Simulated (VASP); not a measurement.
# Time per coupling point (ps) for one kind of calculation, how far the need varies

VASP 6.6.1, anharmonic free energy of a molecule in internal coordinates with PBE. Wanted: anharmonic free energy within 3 meV a molecule.

Each entry is the loosest tested value from which on all tighter ones lie within half of the tolerance of the tightest run of that material's series.

| Material | Time per coupling point (ps) |
|---|---|
| BH₂ClO (molecule in box) | 3 |
| CH₃Cl (molecule in box) | 3 |
| WO₃ (molecule in box) | 10 |
| P₄ (molecule in box) | 10 |
| CH₃F (molecule in box) | 10 |
| CHBrClF (molecule in box) | 10 |

Cost: 6 timed runs behind this (PBE relaxation; inputs of 4 to 5 atoms) needed 9.9 to 83 min of wall time each (median 29 min), on 4 MPI ranks of various AMD EPYC and Intel Xeon processors. The hosts were shared with other jobs.
